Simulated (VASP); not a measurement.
# Na2Hf2O5 (P-3m1) in VASP: single point with r2SCAN+rVV10

Aim: the single point of Na2Hf2O5 with r2SCAN+rVV10.

All numbers are computed with VASP 6.6.1; they aren't measurements. Logs are shortened: lines on timing, memory, paths and dates and some standing lists are left out, and cuts for length are marked.

**1. The cell of the first run**

It takes space group P-3m1 (No. 164, trigonal). Conventional cell: a = 3.541 Å, b = 3.541 Å, c = 12.173 Å, α = 90.00°, β = 90.00°, γ = 120.00°. Within 3.2 Å of Na (site symmetry 3m) lie 6 O at 2.38 to 2.58 Å and 3 Na at 3.19 Å. Hf (site symmetry 3m) has 4 O at 1.78 to 2.10 Å within 2.4 Å. O (site symmetry 3m) has 4 Hf at 2.10 to 2.57 Å within 2.8 Å. Within 2.4 Å of O (site symmetry 3m) lie 1 Hf at 1.78 Å. O (site symmetry -3m) has 6 Na at 2.38 Å within 3.1 Å.

**2. Single point, r2SCAN+rVV10**

Input file POSCAR:

```
Na2Hf2O5
1.0
    3.5412409446      0.0000000000      0.0000000000
   -1.7706204723      3.0668046190      0.0000000000
    0.0000000000      0.0000000000     12.1734582142
Na Hf O
2 2 5
Direct
    0.3333333333      0.6666666667      0.6004911683
    0.6666666667      0.3333333333      0.3995088317
    0.3333333333      0.6666666667      0.1244576202
    0.6666666667      0.3333333333      0.8755423798
    0.6666666667      0.3333333333      0.0864115305
    0.3333333333      0.6666666667      0.9135884695
    0.6666666667      0.3333333333      0.7294689758
    0.3333333333      0.6666666667      0.2705310242
    0.0000000000      0.0000000000      0.5000000000
```

Input file INCAR.step1:

```
SYSTEM = Na2Hf2O5
PREC = Accurate
ENCUT = 660
ISMEAR = -1
SIGMA = 0.03
LREAL = .FALSE.
LASPH = .TRUE.
NELM = 120
NBANDS = 42
GGA = PE
ALGO = Normal
EDIFF = 1E-5
LWAVE = .TRUE.
LCHARG = .FALSE.
GGA_COMPAT = .FALSE.
```

Input file INCAR.step2:

```
SYSTEM = Na2Hf2O5
PREC = Accurate
ENCUT = 660
EDIFF = 1E-6
ISMEAR = -1
SIGMA = 0.03
LREAL = .FALSE.
LASPH = .TRUE.
NELM = 120
ALGO = Normal
ISIF = 2
LWAVE = .FALSE.
LCHARG = .TRUE.
METAGGA = R2SCAN
LMIXTAU = .TRUE.
LUSE_VDW = .TRUE.
IVDW_NL = 2
BPARAM = 11.95
CPARAM = 0.0093
LELF = .TRUE.
LVHAR = .TRUE.
NBANDS = 42
ISTART = 1
GGA_COMPAT = .FALSE.
```

Input file KPOINTS:

```
Automatic mesh
0
G
  12 12 4
  0 0 0
```

Potentials or basis: VASP PAW PBE potentials, release 64 (Na_pv, Hf_pv, O).

The run is started by

```console
$ cat potpaw_PBE.64/Na_pv/POTCAR potpaw_PBE.64/Hf_pv/POTCAR potpaw_PBE.64/O/POTCAR > POTCAR
$ cp INCAR.step1 INCAR
$ mpirun -np 1 vasp_std > vasp.out
$ cp INCAR.step2 INCAR
$ mpirun -np 1 vasp_std > vasp.out
```

OUTCAR:

```text
SYSTEM = Na2Hf2O5
   PREC = Accurate
   ENCUT = 660
   EDIFF = 1E-6
   ISMEAR = -1
   LREAL = .FALSE.
   LASPH = .TRUE.
   NELM = 120
   ISIF = 2
   METAGGA = R2SCAN
   IVDW_NL = 2
   BPARAM = 11.95
   ISTART = 1

 ion  position               nearest neighbor table
   1  0.333  0.667  0.600-
   2  0.667  0.333  0.400-
   3  0.333  0.667  0.124-   8 1.78   5 2.10   5 2.10   5 2.10   6 2.57   4 3.66   4 3.66   4 3.66

   4  0.667  0.333  0.876-   7 1.78   6 2.10   6 2.10   6 2.10   5 2.57   3 3.66   3 3.66   3 3.66

   5  0.667  0.333  0.086-   3 2.10   3 2.10   3 2.10   4 2.57
   6  0.333  0.667  0.914-   4 2.10   4 2.10   4 2.10   3 2.57
   7  0.667  0.333  0.729-   4 1.78
   8  0.333  0.667  0.271-   3 1.78
   9  0.000  0.000  0.500-

  LATTYP: Found a hexagonal cell.
 ALAT       =     3.5412409446
 C/A-ratio  =     3.4376249469

  Lattice vectors:

 A1 = (   3.5412409446,   0.0000000000,   0.0000000000)
 A2 = (  -1.7706204723,   3.0668046190,   0.0000000000)
 A3 = (   0.0000000000,   0.0000000000,  12.1734582142)

Analysis of symmetry for initial positions (statically):
=====================================================================
 Subroutine PRICEL returns:
 Original cell was already a primitive cell.

 Routine SETGRP: Setting up the symmetry group for a
 hexagonal supercell.

 Subroutine GETGRP returns: Found 12 space group operations
 (whereof 12 operations were pure point group operations)
 out of a pool of 24 trial point group operations.

The static configuration has the point symmetry D_3d.

Analysis of symmetry for dynamics (positions and initial velocities):
=====================================================================
 Subroutine PRICEL returns:
 Original cell was already a primitive cell.

 Routine SETGRP: Setting up the symmetry group for a
 hexagonal supercell.

 Subroutine GETGRP returns: Found 12 space group operations
 (whereof 12 operations were pure point group operations)
 out of a pool of 24 trial point group operations.

The dynamic configuration has the point symmetry D_3d.

 Subroutine INISYM returns: Found 12 space group operations
 (whereof 12 operations are pure point group operations),
 and found     1 'primitive' translations

----------------------------------------------------------------------------------------

                                     Primitive cell

  volume of cell :     132.2073

  direct lattice vectors                    reciprocal lattice vectors
     3.541240945  0.000000000  0.000000000     0.282386885  0.163036144  0.000000000
    -1.770620472  3.066804619  0.000000000     0.000000000  0.326072288  0.000000000
     0.000000000  0.000000000 12.173458214     0.000000000  0.000000000  0.082145926

  length of vectors
     3.541240945  3.541240945 12.173458214     0.326072288  0.326072288  0.082145926

  position of ions in fractional coordinates (direct lattice)
     0.333333333  0.666666667  0.600491168
     0.666666667  0.333333333  0.399508832
     0.333333333  0.666666667  0.124457620
     0.666666667  0.333333333  0.875542380
     0.666666667  0.333333333  0.086411531
     0.333333333  0.666666667  0.913588469
     0.666666667  0.333333333  0.729468976
     0.333333333  0.666666667  0.270531024
     0.000000000  0.000000000  0.500000000

  ion indices of the primitive-cell ions
   primitive index   ion index
                 1           1
                 2           2
                 3           3
                 4           4
                 5           5
                 6           6
                 7           7
                 8           8
                 9           9

----------------------------------------------------------------------------------------

 KPOINTS: Automatic mesh

Automatic generation of k-mesh.
 Grid dimensions read from file:
 generate k-points for:   12   12    4

 Generating k-lattice:

  Cartesian coordinates                     Fractional coordinates (reciprocal lattice)
     0.023532240  0.013586345  0.000000000     0.083333333  0.000000000  0.000000000
     0.000000000  0.027172691  0.000000000     0.000000000  0.083333333  0.000000000
     0.000000000  0.000000000  0.020536482     0.000000000  0.000000000  0.250000000

  Length of vectors
     0.027172691  0.027172691  0.020536482

  Shift w.r.t. Gamma in fractional coordinates (k-lattice)
     0.000000000  0.000000000  0.000000000

 Subroutine IBZKPT returns following result:
 ===========================================

 Found     69 irreducible k-points:

 Following reciprocal coordinates:
            Coordinates               Weight
  0.000000  0.000000  0.000000      1.000000
  0.083333 -0.000000  0.000000      6.000000
  0.166667 -0.000000  0.000000      6.000000
  0.250000 -0.000000  0.000000      6.000000
  0.333333 -0.000000  0.000000      6.000000
  0.416667  0.000000  0.000000      6.000000
[... 16 lines left out ...]
  0.166667 -0.000000  0.250000      6.000000
  0.000000  0.166667  0.250000      6.000000
 [... further k-points ...]
   k-points           NKPTS =     69   k-points in BZ     NKDIM =     69   number of bands    NBANDS=     42
   number of dos      NEDOS =    301   number of ions     NIONS =      9
   total plane-waves  NPLWV =  97200
   dimension x,y,z NGX =    30 NGY =   30 NGZ =  108
   dimension x,y,z NGXF=    60 NGYF=   60 NGZF=  216
   ions per type =               2   2   5
   NGX,Y,Z   is equivalent  to a cutoff of  14.08, 14.08, 14.75 a.u.
   NGXF,Y,Z  is equivalent  to a cutoff of  28.17, 28.17, 29.50 a.u.
 SYSTEM =  Na2Hf2O5
   PREC   = accura    normal or accurate (medium, high low for compatibility)
   ISTART =      1    job   : 0-new  1-cont  2-samecut
   ICHARG =      0    charge: 1-file 2-atom 10-const
   ISPIN  =      1    spin polarized calculation?
   LNONCOLLINEAR =      F non collinear calculations
   LSORBIT =      F    spin-orbit coupling
   LASPH  =      T    aspherical Exc in radial PAW
   ENCUT  =  660.0 eV  48.51 Ry    6.96 a.u.   7.42  7.42 25.50*2*pi/ulx,y,z
   NELM   =    120;   NELMIN=  2; NELMDL=  0     # of ELM steps
   EDIFF  = 0.1E-05   stopping-criterion for ELM
   LREAL  =      F    real-space projection
   EDIFFG = 0.1E-04   stopping-criterion for IOM
   NSW    =      0    number of steps for IOM
   IBRION =     -1    ionic relax: 0-MD 1-quasi-New 2-CG
   NFREE  =      0    steps in history (QN), initial steepest desc. (CG)
   ISIF   =      2    stress and relaxation
   ISYM   =      2    0-nonsym 1-usesym 2-fastsym
   POTIM  = 0.5000    time-step for ionic-motion
   TEBEG  =    0.0;   TEEND  =   0.0 temperature during run
   PSTRESS=    0.0 pullay stress
   NELECT =      64.0000    total number of electrons
   NUPDOWN=      -1.0000    fix difference up-down
   EMIN   =  10.00;   EMAX   =-10.00  energy-range for DOS
   EFERMI =   0.00;   METHOD = LEGACY
   ISMEAR =    -1;   SIGMA  =   0.03  broadening in eV -4-tet -1-fermi 0-gaus
   EFERMI_NEDOS =   21; number of points for ismear=-14 and -15
   IALGO  =     38    algorithm
   IMIX   =      4    mixing-type and parameters
     AMIX     =   0.40;   BMIX     =  1.00
     AMIX_MAG =   1.60;   BMIX_MAG =  1.00
  volume/ion in A,a.u.               =      14.69        99.13
  Fermi-wavevector in a.u.,A,eV,Ry     =   1.285434  2.429117 22.481443  1.652339
  Thomas-Fermi vector in A             =   2.417568
   LORBIT       =      0    0 simple, 1 ext, 2 COOP (PROOUT), +10 PAW based schemes
   METAGGA = R2SCAN    functional components
   LHFCALC =     F    Hartree Fock is set to
   AEXX    =    0.0000 exact exchange contribution
   IVDW_NL    =     2    kernel type
   BPARAM     =11.9500
   IVDW    =     0    specifies the selected vdW correction
   LEPSILON=     F    determine dielectric tensor
   LRPA    =     F    only Hartree local field effects (RPA)
 non-spin polarized calculation
  energy-cutoff  :      660.00
  volume of cell :      132.21
 maximum number of plane-waves:      5131
 NGX is ok and might be reduce to    30
   NGX = 15   NGY = 15   NGZ = 51

 number of electron      64.0000016 magnetization

 Free energy of the ion-electron system (eV)
  ---------------------------------------------------
  ext. energy  EPLUGINS =         0.00000000
  ---------------------------------------------------
  free energy    TOTEN  =      -146.75817346 eV

  energy without entropy =     -146.73772427  energy(sigma->0) =     -146.74794886

 E-fermi :   2.2265     XC(G=0): -10.2430

 val. band max:        2.2102260199   @ k =   0.3333  -0.0000   0.5000
 cond. band min:       2.2382006327   @ k =   0.0833   0.0833   0.0000
 fundamental gap:      0.0279746128
 Fermi energy:         2.2264611653

 k-point     1 :       0.0000    0.0000    0.0000
  band No.  band energies     occupation
      1     -30.9735      2.00000
      2     -30.8283      2.00000
      3     -30.6268      2.00000
      4     -30.6268      2.00000
      5     -30.6095      2.00000
      6     -30.6095      2.00000
[... 34 lines left out ...]
     41       8.2048      0.00000
     42       8.2110      0.00000

 k-point     2 :       0.0833   -0.0000    0.0000
  band No.  band energies     occupation
      1     -30.9712      2.00000
      2     -30.8273      2.00000
      3     -30.6575      2.00000
      4     -30.6375      2.00000
      5     -30.6322      2.00000
      6     -30.6141      2.00000
[... 34 lines left out ...]
     41       8.2197      0.00000
     42       8.2933      0.00000

 k-point     3 :       0.1667   -0.0000    0.0000
  band No.  band energies     occupation
      1     -30.9671      2.00000
      2     -30.8249      2.00000
      3     -30.7402      2.00000
      4     -30.7103      2.00000
      5     -30.6470      2.00000
      6     -30.6270      2.00000
[... 34 lines left out ...]
     41       8.2146      0.00000
     42       8.2449      0.00000

 k-point     4 :       0.2500   -0.0000    0.0000
  band No.  band energies     occupation
      1     -30.9724      2.00000
      2     -30.8503      2.00000
      3     -30.8225      2.00000
      4     -30.7944      2.00000
      5     -30.6670      2.00000
      6     -30.6446      2.00000
[... 844 lines left out ...]
     41       8.2232      0.00000
     42       8.2876      0.00000

 k-point    23 :       0.1667   -0.0000    0.2500
  band No.  band energies     occupation
      1     -30.9671      2.00000
      2     -30.8249      2.00000
      3     -30.7402      2.00000
      4     -30.7103      2.00000
      5     -30.6470      2.00000
      6     -30.6270      2.00000
[... 34 lines left out ...]
     41       8.2797      0.00000
     42       8.3140      0.00000

 k-point    24 :       0.0000    0.1667    0.2500
  band No.  band energies     occupation
      1     -30.9671      2.00000
      2     -30.8249      2.00000
      3     -30.7402      2.00000
      4     -30.7103      2.00000
      5     -30.6470      2.00000
      6     -30.6270      2.00000
[... 34 lines left out ...]
     41       8.2099      0.00000
     42       8.3107      0.00000

 [... further k-points ...]

------------------------ aborting loop because EDIFF is reached ----------------------------------------

  FORCE on cell =-STRESS in cart. coord.  units (eV):
  Direction    XX          YY          ZZ          XY          YZ          ZX
  --------------------------------------------------------------------------------------
  -------------------------------------------------------------------------------------
  Total       -0.8765964     -0.8765964     -0.7673901      0.0000000      0.0000000      0.0000000
  in kB      -10.6231836    -10.6231836     -9.2997494      0.0000000      0.0000000      0.0000000
  external PRESSURE =     -10.1820389 kB  Pullay stress =       0.0000000 kB

 VOLUME and BASIS-vectors are now :
 -----------------------------------------------------------------------------
  energy-cutoff  :      660.00
  volume of cell :      132.21
      direct lattice vectors                 reciprocal lattice vectors
     3.541240945  0.000000000  0.000000000     0.282386885  0.163036144  0.000000000
    -1.770620472  3.066804619  0.000000000     0.000000000  0.326072288  0.000000000
     0.000000000  0.000000000 12.173458214     0.000000000  0.000000000  0.082145926

 POSITION                                       TOTAL-FORCE (eV/Angst)
 -----------------------------------------------------------------------------------
     -0.00000      2.04454      7.31005        -0.000000      0.000000      0.019573
      1.77062      1.02227      4.86340         0.000000      0.000000     -0.019573
     -0.00000      2.04454      1.51508         0.000000      0.000000     -0.083331
      1.77062      1.02227     10.65838        -0.000000     -0.000000      0.083331
      1.77062      1.02227      1.05193        -0.000000      0.000000     -0.012715
     -0.00000      2.04454     11.12153         0.000000     -0.000000      0.012715
      1.77062      1.02227      8.88016        -0.000000      0.000000     -0.000873
     -0.00000      2.04454      3.29330        -0.000000      0.000000      0.000873
      0.00000      0.00000      6.08673         0.000000      0.000000      0.000000
 -----------------------------------------------------------------------------------
    total drift:                               -0.000000      0.000000      0.000000

  FREE ENERGIE OF THE ION-ELECTRON SYSTEM (eV)
  ---------------------------------------------------
  free  energy   TOTEN  =      -146.7581734583 eV

  energy  without entropy=     -146.7377242667  energy(sigma->0) =     -146.74794886
```

Wall time 2.1 h (1 thread of Intel Xeon 8259CL, shared host); peak memory 0.99 GiB.

What came out:

| Quantity | Value |
| --- | --- |
| Free energy | -146.7582 eV |
| Pressure | -1.0 GPa |
| Largest force | 0.083 eV/Å |
| Band gap on the k mesh | zero (bands 32 and 33 overlap by 0.27 eV) |

Forces in eV/Å, atoms in the order of the input:
```
Na   0.000  0.000  0.020
Na   0.000  0.000 -0.020
Hf   0.000  0.000 -0.083
Hf   0.000  0.000  0.083
O    0.000  0.000 -0.013
O    0.000  0.000  0.013
O    0.000  0.000 -0.001
O    0.000  0.000  0.001
O    0.000  0.000  0.000
```

Stress tensor (GPa, compression positive):
```
-1.06  0.00  0.00
 0.00 -1.06  0.00
 0.00  0.00 -0.93
```

Caveat: the PAW data sets were made with another functional, which shifts forces and pressure a little; spin-orbit coupling is left out, which moves the levels of the heavy elements.
